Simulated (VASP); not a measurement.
# Lattice vibrations of KMgF3, part 3 of 5

Wanted: whether KMgF3 is dynamically stable, and its vibrational spectrum. The start is a cell from a database of measured crystal structures.

VASP 6.6.1; PBEsol; plane waves and PAW (K_pv, Mg, F).

So far. Step 2 (Relax the host): The run ended after 2 ionic steps, 0.001 eV below its first step, once forces and stress met EDIFFG = -0.02. Step 3 (Tight relaxation): The run ended after 3 ionic steps, 0.001 eV below its first step, once forces and stress met EDIFFG = -0.002. The relaxed cell has a = 3.986 Å (conventional setting).

## (4) Born charges and dielectric tensor

In a polar insulator long-range dipole fields split longitudinal from transverse optical modes; these two tensors supply that term.

File INCAR:

```
SYSTEM = KMgF3
PREC = Accurate
ENCUT = 480
EDIFF = 1E-08
NELM = 120
ISMEAR = 0
SIGMA = 0.05
LREAL = .FALSE.
ALGO = Normal
GGA = PS
NBANDS = 21
LWAVE = .FALSE.
LCHARG = .FALSE.
KPAR = 4
LEPSILON = .TRUE.
```

File POSCAR:

```
KMgF3
1.0
    3.9859179942      0.0000000000      0.0000000000
    0.0000000000      3.9859179942      0.0000000000
    0.0000000000      0.0000000000      3.9859179942
K Mg F
1 1 3
Direct
    0.5000000000      0.5000000000      0.5000000000
    0.0000000000      0.0000000000      0.0000000000
    0.0000000000      0.0000000000      0.5000000000
    0.0000000000      0.5000000000      0.0000000000
    0.5000000000      0.0000000000      0.0000000000
```

File KPOINTS:

```
Automatic mesh
0
Gamma
7 7 7
0 0 0
```

Potentials, in the order of the species: K_pv, Mg and F (PBE family, release 64).

Run with:

```
$ mpirun -np 4 vasp_std
```

Log:

```text
[... set-up lines as in an earlier step ...]
 entering main loop
       N       E                     dE             d eps       ncg     rms          rms(c)
DAV:   1     0.206782892446E+03    0.20678E+03   -0.15097E+04   888   0.129E+03
DAV:   2    -0.151750694344E+02   -0.22196E+03   -0.21430E+03  1084   0.325E+02
DAV:   3    -0.269638816937E+02   -0.11789E+02   -0.11767E+02  1023   0.768E+01
DAV:   4    -0.270389306721E+02   -0.75049E-01   -0.75043E-01   933   0.689E+00
DAV:   5    -0.270394820091E+02   -0.55134E-03   -0.55133E-03  1004   0.535E-01    0.805E+00
DAV:   6    -0.252025000370E+02    0.18370E+01   -0.67755E+00   969   0.198E+01    0.364E+00
DAV:   7    -0.251887616124E+02    0.13738E-01   -0.24699E-01   973   0.306E+00    0.214E+00
DAV:   8    -0.251799581034E+02    0.88035E-02   -0.62381E-02   992   0.265E+00    0.345E-01
DAV:   9    -0.251785978210E+02    0.13603E-02   -0.11748E-02  1094   0.795E-01    0.931E-02
DAV:  10    -0.251788938383E+02   -0.29602E-03   -0.77751E-04   885   0.207E-01    0.522E-02
DAV:  11    -0.251788710852E+02    0.22753E-04   -0.93642E-05   970   0.722E-02    0.202E-02
DAV:  12    -0.251788726125E+02   -0.15274E-05   -0.10996E-05   889   0.240E-02    0.302E-03
DAV:  13    -0.251788726664E+02   -0.53839E-07   -0.46777E-07  1075   0.482E-03    0.108E-03
DAV:  14    -0.251788726446E+02    0.21752E-07   -0.46511E-08   893   0.161E-03    0.116E-04
DAV:  15    -0.251788726501E+02   -0.55252E-08   -0.38090E-09   550   0.442E-04
   1 F= -.25178873E+02 E0= -.25178873E+02  d E =-.622986E-11
 Linear response reoptimize wavefunctions to high precision
DAV:   1    -0.251788726508E+02   -0.71759E-09   -0.44301E-10   535   0.179E-04
DAV:   2    -0.251788726509E+02   -0.93678E-10   -0.46603E-11   420   0.542E-05
 Linear response G [H, r] |phi>, progress :
  Direction:   1
       N       E                     dE             d eps       ncg     rms
RMM:   1    -0.106582248260E+03   -0.10658E+03   -0.20910E+02  1307   0.112E+02
RMM:   2    -0.106067474609E+03    0.51477E+00   -0.10633E+01  1446   0.173E+01
RMM:   3    -0.105933135117E+03    0.13434E+00   -0.21106E-01  1552   0.216E+00
RMM:   4    -0.105932962898E+03    0.17222E-03   -0.45526E-03  1549   0.286E-01
RMM:   5    -0.105932907924E+03    0.54974E-04   -0.13782E-04  1569   0.441E-02
RMM:   6    -0.105932906602E+03    0.13227E-05   -0.75699E-06  1494   0.863E-03
RMM:   7    -0.105932906464E+03    0.13721E-06   -0.36748E-07  1246   0.179E-03
RMM:   8    -0.105932906456E+03    0.87321E-08   -0.11640E-08   959   0.414E-04
 Linear response G [H, r] |phi>, progress :
  Direction:   2
       N       E                     dE             d eps       ncg     rms
RMM:   1    -0.110138411943E+03   -0.11014E+03   -0.21502E+02  1264   0.113E+02
RMM:   2    -0.110124688677E+03    0.13723E-01   -0.11427E+01  1394   0.182E+01
RMM:   3    -0.109998293975E+03    0.12639E+00   -0.26733E-01  1554   0.241E+00
RMM:   4    -0.109998581257E+03   -0.28728E-03   -0.48376E-03  1579   0.311E-01
RMM:   5    -0.109998547267E+03    0.33990E-04   -0.14728E-04  1595   0.464E-02
RMM:   6    -0.109998546247E+03    0.10204E-05   -0.61233E-06  1558   0.930E-03
RMM:   7    -0.109998546262E+03   -0.15425E-07    0.90531E-08  1292   0.198E-03
RMM:   8    -0.109998546388E+03   -0.12536E-06    0.74640E-08  1023   0.485E-04
RMM:   9    -0.109998546393E+03   -0.48179E-08   -0.25802E-08   874   0.139E-04
 Linear response G [H, r] |phi>, progress :
  Direction:   3
       N       E                     dE             d eps       ncg     rms
RMM:   1    -0.111132456583E+03   -0.11113E+03   -0.19501E+02  1281   0.113E+02
RMM:   2    -0.110286394978E+03    0.84606E+00   -0.10161E+01  1353   0.171E+01
RMM:   3    -0.110188749029E+03    0.97646E-01   -0.25270E-01  1523   0.221E+00
RMM:   4    -0.110188850461E+03   -0.10143E-03   -0.38243E-03  1557   0.277E-01
RMM:   5    -0.110188836824E+03    0.13638E-04   -0.90897E-05  1571   0.390E-02
RMM:   6    -0.110188837173E+03   -0.34972E-06    0.45334E-06  1518   0.738E-03
RMM:   7    -0.110188838065E+03   -0.89112E-06    0.70389E-07  1258   0.158E-03
RMM:   8    -0.110188838152E+03   -0.87931E-07   -0.41822E-08   981   0.388E-04
RMM:   9    -0.110188838178E+03   -0.25568E-07   -0.10921E-08   849   0.119E-04
RMM:  10    -0.110188838177E+03    0.10377E-08   -0.67428E-09   794   0.541E-05
 Linear response to external field (no local field effect), progress :
  Direction:   1
       N       E                     dE             d eps       ncg     rms          rms(c)
RMM:   1    -0.186911111583E+00   -0.18691E+00   -0.70424E-01  1598   0.303E+00
RMM:   2    -0.186742035098E+00    0.16908E-03   -0.58645E-03  1403   0.439E-01
RMM:   3    -0.186811294989E+00   -0.69260E-04   -0.35846E-04  1492   0.681E-02
RMM:   4    -0.186815188318E+00   -0.38933E-05   -0.32332E-05  1524   0.170E-02
RMM:   5    -0.186815240817E+00   -0.52499E-07   -0.33547E-07  1320   0.206E-03
RMM:   6    -0.186815239475E+00    0.13426E-08   -0.15179E-08   931   0.339E-04
 change of polarisation eV/A/(eV/A) component  1 :     0.374    -0.042    -0.024
 dielectric tensor                  component  1 :     2.068    -0.119    -0.069
 Linear response to external field (no local field effect), progress :
  Direction:   2
       N       E                     dE             d eps       ncg     rms          rms(c)
RMM:   1    -0.219483616098E+00   -0.21948E+00   -0.81350E-01  1585   0.324E+00
RMM:   2    -0.219120172051E+00    0.36344E-03   -0.76022E-03  1383   0.486E-01
RMM:   3    -0.219222662882E+00   -0.10249E-03   -0.52766E-04  1494   0.861E-02
RMM:   4    -0.219229496908E+00   -0.68340E-05   -0.58633E-05  1543   0.241E-02
RMM:   5    -0.219229570640E+00   -0.73732E-07   -0.56952E-07  1394   0.282E-03
RMM:   6    -0.219229568201E+00    0.24384E-08   -0.25258E-08  1029   0.455E-04
 change of polarisation eV/A/(eV/A) component  2 :    -0.042     0.438    -0.032
 dielectric tensor                  component  2 :    -0.119     2.253    -0.090
 Linear response to external field (no local field effect), progress :
  Direction:   3
       N       E                     dE             d eps       ncg     rms          rms(c)
RMM:   1    -0.217092161750E+00   -0.21709E+00   -0.79698E-01  1536   0.319E+00
RMM:   2    -0.217409689536E+00   -0.31753E-03   -0.74868E-03  1403   0.457E-01
RMM:   3    -0.217497195826E+00   -0.87506E-04   -0.50212E-04  1466   0.774E-02
RMM:   4    -0.217502076030E+00   -0.48802E-05   -0.39812E-05  1511   0.174E-02
RMM:   5    -0.217502118355E+00   -0.42325E-07   -0.41579E-07  1342   0.205E-03
RMM:   6    -0.217502115688E+00    0.26672E-08   -0.16709E-08   962   0.340E-04
 change of polarisation eV/A/(eV/A) component  3 :    -0.024    -0.032     0.435
 dielectric tensor                  component  3 :    -0.069    -0.090     2.243
 Linear response to external field, progress :
  Direction:   1
       N       E                     dE             d eps       ncg     rms          rms(c)
RMM:   1    -0.207837066962E+00   -0.20784E+00   -0.77166E-01  3146   0.315E+00
RMM:   2    -0.207755880871E+00    0.81186E-04   -0.69837E-03  2788   0.460E-01    0.826E-01
RMM:   3    -0.197394319875E+00    0.10362E-01   -0.11556E-02  2732   0.583E-01    0.427E-01
RMM:   4    -0.203549350046E+00   -0.61550E-02   -0.66593E-03  2876   0.537E-01    0.112E-01
RMM:   5    -0.208430336541E+00   -0.48810E-02   -0.51237E-04  2803   0.175E-01    0.151E-02
RMM:   6    -0.208821493938E+00   -0.39116E-03   -0.20971E-05  2971   0.262E-02    0.660E-03
RMM:   7    -0.209028265999E+00   -0.20677E-03   -0.18852E-06  2910   0.100E-02    0.105E-03
RMM:   8    -0.209057428980E+00   -0.29163E-04   -0.15560E-07  3052   0.238E-03    0.420E-04
RMM:   9    -0.209053117046E+00    0.43119E-05   -0.19991E-08  2852   0.675E-04    0.707E-05
RMM:  10    -0.209052719377E+00    0.39767E-06   -0.12148E-09  2595   0.205E-04    0.740E-06
 change of polarisation eV/A/(eV/A) component  1 :     0.384    -0.033    -0.031
 dielectric tensor                  component  1 :     2.097    -0.095    -0.089
 Linear response to external field, progress :
  Direction:   2
       N       E                     dE             d eps       ncg     rms          rms(c)
RMM:   1    -0.207833913192E+00   -0.20783E+00   -0.77163E-01  3151   0.315E+00
RMM:   2    -0.207755889273E+00    0.78024E-04   -0.69804E-03  2790   0.460E-01    0.827E-01
RMM:   3    -0.197394292184E+00    0.10362E-01   -0.11562E-02  2728   0.583E-01    0.427E-01
RMM:   4    -0.203547698109E+00   -0.61534E-02   -0.66467E-03  2875   0.537E-01    0.112E-01
RMM:   5    -0.208430361322E+00   -0.48827E-02   -0.51461E-04  2808   0.175E-01    0.151E-02
RMM:   6    -0.208821086296E+00   -0.39072E-03   -0.21199E-05  2968   0.263E-02    0.662E-03
RMM:   7    -0.209028138299E+00   -0.20705E-03   -0.19112E-06  2911   0.101E-02    0.106E-03
RMM:   8    -0.209057252078E+00   -0.29114E-04   -0.15800E-07  3058   0.238E-03    0.424E-04
RMM:   9    -0.209053141300E+00    0.41108E-05   -0.20388E-08  2849   0.684E-04    0.706E-05
RMM:  10    -0.209052727869E+00    0.41343E-06   -0.12820E-09  2602   0.206E-04    0.753E-06
 change of polarisation eV/A/(eV/A) component  2 :    -0.033     0.384    -0.031
 dielectric tensor                  component  2 :    -0.095     2.097    -0.089
 Linear response to external field, progress :
  Direction:   3
       N       E                     dE             d eps       ncg     rms          rms(c)
RMM:   1    -0.207815914812E+00   -0.20782E+00   -0.77145E-01  3148   0.315E+00
RMM:   2    -0.207756184859E+00    0.59730E-04   -0.69499E-03  2791   0.459E-01    0.826E-01
RMM:   3    -0.197394924106E+00    0.10361E-01   -0.11561E-02  2735   0.583E-01    0.427E-01
RMM:   4    -0.203548704890E+00   -0.61538E-02   -0.66501E-03  2878   0.537E-01    0.112E-01
RMM:   5    -0.208430386912E+00   -0.48817E-02   -0.51468E-04  2806   0.175E-01    0.151E-02
RMM:   6    -0.208821207513E+00   -0.39082E-03   -0.21202E-05  2970   0.263E-02    0.662E-03
RMM:   7    -0.209028133221E+00   -0.20693E-03   -0.19138E-06  2907   0.101E-02    0.106E-03
RMM:   8    -0.209057377534E+00   -0.29244E-04   -0.15881E-07  3054   0.239E-03    0.426E-04
RMM:   9    -0.209053132198E+00    0.42453E-05   -0.20566E-08  2848   0.685E-04    0.707E-05
RMM:  10    -0.209052726034E+00    0.40616E-06   -0.12866E-09  2594   0.206E-04    0.756E-06
 change of polarisation eV/A/(eV/A) component  3 :    -0.029    -0.035     0.384
 dielectric tensor                  component  3 :    -0.083    -0.101     2.097
 Born effective charges drift removed
```

The job ended after 2.1 min (4 MPI ranks of AMD EPYC 7R43, shared host; peak memory 1 GiB; 8.3 min of CPU time).

Parts of OUTCAR (step 4):

```text
  LATTYP: Found a simple cubic cell.
 ALAT       =     3.9859179942

The static configuration has the point symmetry O_h .

 Found     20 irreducible k-points:

   dimension x,y,z NGX =    28 NGY =   28 NGZ =   28
   dimension x,y,z NGXF=    56 NGYF=   56 NGZF=   56

   ENCUT  =  480.0 eV  35.28 Ry    5.94 a.u.   7.12  7.12  7.12*2*pi/ulx,y,z

   NELECT =      30.0000    total number of electrons

  Total       -0.0212684     -0.0212684     -0.0212684     -0.0000000      0.0000000     -0.0000000
  in kB       -0.5380973     -0.5380973     -0.5380973     -0.0000000      0.0000000     -0.0000000
  external PRESSURE =      -0.5380973 kB  Pullay stress =       0.0000000 kB

  energy-cutoff  :      480.00
  volume of cell :       63.33
      direct lattice vectors                 reciprocal lattice vectors
     3.985917994  0.000000000  0.000000000     0.250883235  0.000000000  0.000000000
     0.000000000  3.985917994  0.000000000     0.000000000  0.250883235  0.000000000
     0.000000000  0.000000000  3.985917994     0.000000000  0.000000000  0.250883235

 POSITION                                       TOTAL-FORCE (eV/Angst)
 -----------------------------------------------------------------------------------
      1.99296      1.99296      1.99296         0.000000      0.000000      0.000000
      0.00000      0.00000      0.00000         0.000000      0.000000      0.000000
      0.00000      0.00000      1.99296         0.000000      0.000000      0.000000
      0.00000      1.99296      0.00000         0.000000      0.000000      0.000000
      1.99296      0.00000      0.00000         0.000000      0.000000      0.000000
 -----------------------------------------------------------------------------------
    total drift:                                0.000000      0.000000     -0.000000

 MACROSCOPIC STATIC DIELECTRIC TENSOR (including local field effects in DFT)
 ------------------------------------------------------
           2.097177    -0.000000     0.000000
          -0.000000     2.097177     0.000000
          -0.000000     0.000000     2.097177
 ------------------------------------------------------

 PIEZOELECTRIC TENSOR (including local field effects)  for field in x, y, z        (C/m^2)
          XX          YY          ZZ          XY          YZ          ZX
  --------------------------------------------------------------------------------
  x     0.00000     0.00000     0.00000     0.00000     0.00000     0.00000
  y     0.00000     0.00000     0.00000     0.00000     0.00000     0.00000
  z     0.00000     0.00000     0.00000     0.00000     0.00000     0.00000

 BORN EFFECTIVE CHARGES (including local field effects) (in |e|, cummulative output)
 ---------------------------------------------------------------------------------
 ion    1
    1     1.18654     0.00000     0.00000
    2    -0.00000     1.18654     0.00000
    3     0.00000    -0.00000     1.18654
 ion    2
    1     1.99244     0.00000     0.00000
    2     0.00000     1.99244     0.00000
    3     0.00000    -0.00000     1.99244
 ion    3
    1    -0.96413    -0.00000     0.00000
    2     0.00000    -0.96413    -0.00000
    3    -0.00000    -0.00000    -1.25071
 ion    4
    1    -0.96413     0.00000    -0.00000
    2     0.00000    -1.25071     0.00000
    3     0.00000    -0.00000    -0.96413
 ion    5
    1    -1.25071    -0.00000     0.00000
    2    -0.00000    -0.96413    -0.00000
    3     0.00000     0.00000    -0.96413

[... 4 parts as in an earlier step ...]

[... 1 further part left out ...]
```

Energies printed during the response cycles are not total energies of the cell.

Numbers from this step:

```
pressure                       : -0.05381 GPa
least direct gap on the k-mesh : 7.447 eV
```

Electronic dielectric tensor with local fields:

```
2.10 0.00 0.00
0.00 2.10 0.00
0.00 0.00 2.10
```

Born effective charge (e), principal values of the symmetric part by kind of site:

| atom | atoms with these values | low | middle | high | mean |
| --- | --- | --- | --- | --- | --- |
| K1 | 1 | 1.19 | 1.19 | 1.19 | 1.19 |
| Mg2 | 1 | 1.99 | 1.99 | 1.99 | 1.99 |
| F3 | 3 | -1.25 | -0.96 | -0.96 | -1.06 |

In full for K1:

```
1.19 0.00 0.00
0.00 1.19 0.00
0.00 0.00 1.19
```

[end of part 3 of 5]

[Lines on the potential files, build, host, timing and source positions are cut from VASP's logs without a mark.]

[Logs are printed without paths, hosts, clocks, repeated set-up lines and the standing remarks that a program may print on its own settings, such as how far it seeks lower states.]

[Hosts, paths, dates, database ids (printed as entryN), source tags and the programs' standing remarks are cut or masked in the printed files.]

[Runs that stopped without an error message from VASP are left out.]
